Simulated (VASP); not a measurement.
# MgSn (space group P4/mmm): computed properties

Calculation: PBEsol GGA, VASP's PBE PAW potentials (set 64) (plane waves; VASP 6.6.1).

```
Item                                                                                                       Value
----------------------------------  ----------------------------------------------------------------------------
space group                                                                                         P4/mmm (123)
cell                                a = 3.3241 Å, b = 3.3241 Å, c = 4.1965 Å, α = 90.00°, β = 90.00°, γ = 90.00°
volume per atom                                                                                    23.19 Å³/atom
band gap (over mesh and band path)                                      none (metal, semimetal or under 0.01 eV)
band gap with spin-orbit coupling                                                                none (metallic)
density                                                                                               5.12 g/cm³
optical Γ-point spectrum                                                                      134 (×2), 201 cm⁻¹
C11                                                                                                     85.8 GPa
C12                                                                                                     50.8 GPa
C13                                                                                                     17.9 GPa
C33                                                                                                      108 GPa
C44                                                                                                     12.5 GPa
C66                                                                                                     -3.4 GPa
```

```cif
data_MgSn
_chemical_formula_sum 'Mg1 Sn1'
_space_group_name_H-M_alt 'P 1'
_space_group_IT_number 1
_cell_length_a 3.32413
_cell_length_b 3.32413
_cell_length_c 4.19652
_cell_angle_alpha 90.000
_cell_angle_beta 90.000
_cell_angle_gamma 90.000
loop_
_space_group_symop_operation_xyz
  'x, y, z'
loop_
_atom_site_label
_atom_site_type_symbol
_atom_site_fract_x
_atom_site_fract_y
_atom_site_fract_z
_atom_site_occupancy
Mg1 Mg 0.00000 0.00000 0.00000 1
Sn1 Sn 0.50000 0.50000 0.50000 1
```

Finite-difference elastic constants of metals are sensitive to mesh and smearing; shear constants can be off by tens of GPa. The negative C66 means that the cell as computed is mechanically unstable against shear in the ab plane, but the value is so small that its sign is uncertain. Unless said otherwise, spin-orbit coupling is left out, though it shifts the bands of the heavy elements here.

The structure comes from a computed database's MgSn entry (P4/mmm); how it stands against other phases isn't given here. It was relaxed first. Symmetry was kept, so distortions that lower it aren't found.
